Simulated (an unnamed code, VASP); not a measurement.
# Cross-check of TiO2 between VASP and the unnamed code

Aim: how closely do two programs agree when they are given the same cell, functional and k mesh? The cell is taken from a series of runs on this material, whose earlier steps may have relaxed, scaled, displaced or heated it; both programs get it as it stands.

Method: plane waves, with VASP 6.6.1 beside it; PBEsol, in the unnamed code.

## Step 1: The structure

It takes space group P4_2/mnm (No. 136, tetragonal). Conventional cell: a = 4.592 Å, b = 4.592 Å, c = 2.957 Å, α = 90.00°, β = 90.00°, γ = 90.00°. Ti has 6 O at 1.95 to 1.98 Å nearest. O has 3 Ti at 1.95 to 1.98 Å nearest. Farther neighbours and most contacts between anions are not listed.

## Step 2: unnamed code: relaxation of cell and atoms, PBEsol

The unnamed code runs on its PAW soft_1 files.

The relaxed volume is the usual yardstick between codes: in a stiff, nearly cubic crystal its relative difference is about their pressure difference at one cell divided by the bulk modulus.

Contents of input.yaml:

```yaml
crystal:
  lattice:
    - [4.5922, 0.0, 0.0]
    - [0.0, 4.5922, 0.0]
    - [0.0, 0.0, 5.9148]
  atoms:
    - { symbol: Ti, position: [0.0, 0.0, 0.0] }
    - { symbol: Ti, position: [0.5, 0.5, 0.25] }
    - { symbol: Ti, position: [0.0, 0.0, 0.5] }
    - { symbol: Ti, position: [0.5, 0.5, 0.75] }
    - { symbol: O, position: [0.30496, 0.30496, 0.0] }
    - { symbol: O, position: [0.19504, 0.80496, 0.25] }
    - { symbol: O, position: [0.69504, 0.69504, 0.0] }
    - { symbol: O, position: [0.80496, 0.19504, 0.25] }
    - { symbol: O, position: [0.30496, 0.30496, 0.5] }
    - { symbol: O, position: [0.19504, 0.80496, 0.75] }
    - { symbol: O, position: [0.69504, 0.69504, 0.5] }
    - { symbol: O, position: [0.80496, 0.19504, 0.75] }
kpoints:
  mp_grid: { grid: [6, 6, 5] }
scf:
  occupations: { method: fermi_dirac, width: 0.02 }
hamiltonian:
  xc: pbesol
  pseudopotentials: { kind: paw, paw: { folder: soft_1 }, xc_functional: pbe }
basis:
  ecutwfc: 600
output:
  forces: true
  stress: true
relax:
  f_tol: 0.005
  max_steps: 70
  cell: { stress_tol: 0.02, p_target: 0 }
```

On the command line:

```sh
$ dft run input.yaml --threads 4 --pin off --max-ram 10240MiB --backend cpu --events-out ev --progress --plain --runs-dir out
```

Numbers of over 12 decimals in the logs are rounded to 6 here.

Log:

```text
Engine: dft, x86_64-unknown-linux-gnu
Pseudopotentials: kind: paw
Pseudopotential: Ti, paw, valence charge 12, recommended cutoff 420 eV (normal), soft_1/Ti.paw
Pseudopotential: O, paw, valence charge 6, recommended cutoff 420 eV (normal), soft_1/O.paw
Functional definition: PBEsol
  exchange = pbesol_x
  correlation = pbesol_c
Crystal: 12 atoms, lattice volume = 124.733 Å³
Basis set: ecut = 600 eV, 4155 PW (Γ), exchange–correlation on 80×80×96 points (8 copies of the dense FFT grid, shifted against one another)
Bands: 60, of which v1, the nominal top of the filled ones, is band 48 counted from 1 (47 counted from 0)
Symmetry: 32 space group operations
Space group: P42/mnm (ITA 136), of the structure as read, at distance tolerance 5.0e-5 Å
k-points: 30 of 180
Non-local potential: Ti, projectors of the file, l = 0: 3, l = 1: 2, l = 2: 3, l = 3: 1
Non-local potential: O, projectors of the file, l = 0: 2, l = 1: 2, l = 2: 1
PAW form: soft (Blöchl's): semilocal exchange-correlation on the pseudo side does not see the compensation charge
PAW frozen core: Ti, regenerated for the run's functional, and the local potential with it (the file was generated under x = pbe(κ = 0.804, μ = 0.219515), c = pbe(β = 0.066725))
PAW frozen core: O, regenerated for the run's functional, and the local potential with it (the file was generated under x = pbe(κ = 0.804, μ = 0.219515), c = pbe(β = 0.066725))
PAW one-centre angular grid: Ti, 590 points (default); XC on 64 Gauss nodes
PAW one-centre angular grid: O, 110 points (default); XC on 64 Gauss nodes
Initial density: superposition of atomic densities (chi_scale 0.1, normalization cell, long waves kept (reshape's long-wave potential 0.00 eV rms))
Initial wavefunctions: pseudopotential atomic-orbital guess
Functional: x = pbesol(κ = 0.804, μ = 0.123457), c = pbesol(β = 0.046)
SCF iter   1: F=—  HF=-14399.525517 eV  |F-HF|=—  |Δ(HF+E_count)|=         —  Δρ=5.49e-2  dr2=3.50e0  ethr=3.10e-3  ⟨swp⟩=5.5  Hψ=5837  notcnv=0
preconditioner: auto → Resta (q_TF=auto, 2.612 Å⁻¹)  ε∞=8.7  [insulator: Δε(μ)=1.976 eV  Ē_g=9.616 eV  σ=0.020 eV  W_gap=1.00  n_scr=36 (ndim 8)  ℏωp=26.6 eV  f_vac=0.000  D(μ)=0.00/eV (n_scr^D=0)  ε∞_Penn≈8.7]
SCF iter   2: F=—  HF=-14399.358604 eV  |F-HF|=—  |Δ(HF+E_count)|=   1.67e-1  Δρ=3.19e-2  dr2=1.14e0  ethr=3.10e-3  ⟨swp⟩=2.0  Hψ=2274  notcnv=0  defer=156
SCF iter   3: F=—  HF=-14399.273673 eV  |F-HF|=—  |Δ(HF+E_count)|=   8.49e-2  Δρ=5.91e-3  dr2=5.59e-2  ethr=1.19e-3  ⟨swp⟩=2.3  Hψ=2728  notcnv=0  defer=156
SCF iter   4: F=—  HF=-14399.278929 eV  |F-HF|=—  |Δ(HF+E_count)|=   5.26e-3  Δρ=1.90e-3  dr2=5.56e-3  ethr=5.83e-5  ⟨swp⟩=2.3  Hψ=2661  notcnv=0  defer=156
SCF iter   5: F=—  HF=-14399.281171 eV  |F-HF|=—  |Δ(HF+E_count)|=   2.24e-3  Δρ=4.32e-4  dr2=2.09e-4  ethr=5.80e-6  ⟨swp⟩=2.0  Hψ=2501  notcnv=0  defer=156
SCF iter   6: F=—  HF=-14399.281286 eV  |F-HF|=—  |Δ(HF+E_count)|=   1.15e-4  Δρ=1.13e-4  dr2=1.78e-5  ethr=2.18e-7  ⟨swp⟩=2.0  Hψ=2604  notcnv=0  defer=156
SCF iter   7: F=—  HF=-14399.281369 eV  |F-HF|=—  |Δ(HF+E_count)|=   8.24e-5  Δρ=3.08e-5  dr2=1.18e-6  ethr=1.85e-8  ⟨swp⟩=2.0  Hψ=2466  notcnv=0  defer=156
SCF iter   8: F=-14399.281369 eV  HF=-14399.281369 eV  |F-HF|=1.58e-8  |Δ(HF+E_count)|=   5.17e-7  Δρ=5.47e-6  dr2=2.50e-8  ethr=1.04e-10  ⟨swp⟩=4.0  Hψ=5760  notcnv=0
SCF 1 converged in 8 iterations: F = -14399.281369 eV  dr2 = 2.50e-8
  greatest PAW one-centre occupation: 0.999 electrons in one spin orbital (limit 2), on the Ti atom at site 3 (counted from 0), in its partial waves of l = 0
relax step   1: F+E_penalty+E_count = -14399.28136935 eV  Δ(F+E_penalty+E_count) = +0.000e0 eV  max|allowed force component| = 2.437e-2 eV/Å  Δτ_max = 0.0000 Å  P = -1.657 GPa  Ω = 124.733 Å³  (8 SCF iters, dr2 threshold 1.00e-7 eV, accepted)
[...]
relax step   2: F+E_penalty+E_count = -14399.28874442 eV  Δ(F+E_penalty+E_count) = -7.375e-3 eV  max|allowed force component| = 2.634e-2 eV/Å  Δτ_max = 0.0049 Å  P = -0.481 GPa  Ω = 124.156 Å³  energy of the carried Pulay correction = +7.127e-5 eV  (5 SCF iters, dr2 threshold 1.20e-6 eV, accepted)
[...]
relax step   3: F+E_penalty+E_count = -14399.28935990 eV  Δ(F+E_penalty+E_count) = -6.155e-4 eV  max|allowed force component| = 4.704e-3 eV/Å  Δτ_max = 0.0011 Å  P = -0.028 GPa  Ω = 123.930 Å³  energy of the carried Pulay correction = +9.937e-5 eV  (5 SCF iters, dr2 threshold 7.10e-7 eV, accepted)
[...]
relax step   4: F+E_penalty+E_count = -14399.28936855 eV  Δ(F+E_penalty+E_count) = -8.643e-6 eV  max|allowed force component| = 1.912e-3 eV/Å  Δτ_max = 0.0002 Å  P = +0.003 GPa  Ω = 123.919 Å³  energy of the carried Pulay correction = +1.007e-4 eV  (5 SCF iters, dr2 threshold 7.73e-9 eV, accepted)
[...]
relax step   5: F+E_penalty+E_count = -14399.28926934 eV  Δ(F+E_penalty+E_count) = +9.921e-5 eV  max|allowed force component| = 1.916e-3 eV/Å  Δτ_max = 0.0000 Å  P = +0.003 GPa  Ω = 123.919 Å³  stress off target by 1.83e-2 GPa  SCF on the basis re-selected at this cell (its energy is not comparable with the rows above)  (6 SCF iters)
basis re-selected at this cell: Δ(F+E_penalty+E_count) = +9.921e-5 eV, ΔP = -0.000 GPa vs the last step (what re-selecting the basis moved, of the pressure what is left beyond the Pulay correction that the steps carried, after the strain that the cell walked since its last selection, with what the two solves' SCF thresholds leave and, on support functions, any second-order correction that the steps lacked; it is no m [...]
SCF converged after 6 iterations
Free energy (F): -14399.289269 eV
Harris-Foulkes:  -14399.289269 eV  (|F-HF|=5.46e-12)
Internal energy: -14399.289269 eV  (E = F + TS)
E sigma→0 (E₀):  -14399.289269 eV
Fermi energy:    9.965552 eV
--- Per-component energies (eV) ---
  E_band       = -785.652568
  E_kinetic    = 2458.711092
  E_local      = -6359.576773  (includes V_loc(G=0)·N_el)
  E_nonlocal   = 654.730159
  E_hartree    = 2396.862902
  E_xc         = -1029.237025
  E_vxc        = -1309.325569  (∫ρ·V_xc dr)
  E_paw        = -5314.281672  (= ΣΔE_a)
  E_vpaw       = -1023.918718  (= ΣTr[D̂ρ^β])
  E_aug_tail   = 0.001507  (compensation charges beyond the density's cutoff)
  E_ewald      = -7207.339301
  E_core_change = 0.839841  (= ΣΔE_core)
  E_smearing   = -0.000000  (= −TS)
  E_closure    = 0.000000  (closes the sum)
  Σ components = -14399.289269   (vs F -14399.289269, Δ=0.00e0)
--- Forces (eV/Å), atoms counted from 1 ---
  atom   1  Ti     0.00000000    -0.00000000     0.00000000
  atom   2  Ti     0.00000000    -0.00000000     0.00000000
  atom   3  Ti     0.00000000    -0.00000000     0.00000000
  atom   4  Ti     0.00000000    -0.00000000     0.00000000
  atom   5  O      0.00191624     0.00191624     0.00000000
  atom   6  O     -0.00191624     0.00191624     0.00000000
  atom   7  O     -0.00191624    -0.00191624    -0.00000000
  atom   8  O      0.00191624    -0.00191624     0.00000000
  atom   9  O      0.00191624     0.00191624     0.00000000
  atom  10  O     -0.00191624     0.00191624     0.00000000
  atom  11  O     -0.00191624    -0.00191624    -0.00000000
  atom  12  O      0.00191624    -0.00191624     0.00000000
  max |Σ_I F_I| component: 7.16e-18 eV/Å
--- Stress (GPa, compression-positive) ---
        0.013554       0.000000       0.000000
       -0.000000       0.013554       0.000000
        0.000000       0.000000      -0.018295
  P = ⅓ Tr σ = 0.0029 GPa (0.029 kbar)
--- Relaxed structure (4 steps of the walk, 4 accepted, 1 SCFs on fresh bases) ---
  F+E_penalty+E_count = -14399.28926934 eV   max|allowed force component| = 1.916e-3 eV/Å   (the final SCF, on the basis selected at the relaxed cell)
  cell:  # Å, volume = 123.9186 Å³
    - [4.591323, 0, 0.0]
    - [0, 4.591323, 0.0]
    - [0.0, 0.0, 5.878421]
  atoms:
    - { symbol: Ti, position: [0, 0, 0] }
    - { symbol: Ti, position: [0.5, 0.5, 0.25] }
    - { symbol: Ti, position: [0, 0, 0.5] }
    - { symbol: Ti, position: [0.5, 0.5, 0.75] }
    - { symbol: O, position: [0.304400, 0.304400, 0] }
    - { symbol: O, position: [0.195600, 0.804400, 0.25] }
    - { symbol: O, position: [0.695600, 0.695600, 0] }
    - { symbol: O, position: [0.804400, 0.195600, 0.25] }
    - { symbol: O, position: [0.304400, 0.304400, 0.5] }
    - { symbol: O, position: [0.195600, 0.804400, 0.75] }
    - { symbol: O, position: [0.695600, 0.695600, 0.5] }
    - { symbol: O, position: [0.804400, 0.195600, 0.75] }
```

Together with a second run for the bands and any earlier pass of the relaxation (not shown), it took 19 s on 4 threads of Intel Xeon Platinum 8559C (Emerald Rapids), shared host.

The column dr2 measures how far the density is from self-consistency, as an energy; F and HF (Harris–Foulkes) agree once it is small.

[end of part 1 of 2]

[Lines on the potential files, build, host, timing and source positions are cut from VASP's logs without a mark.]

[Logs are printed without paths, hosts, clocks, repeated set-up lines and the standing remarks that a program may print on its own settings, such as how far it seeks lower states.]

[Hosts, paths, dates, database ids (printed as entryN), source tags and the programs' standing remarks are cut or masked in the printed files.]

[VASP runs that did not converge can be left out without a line of their own.]
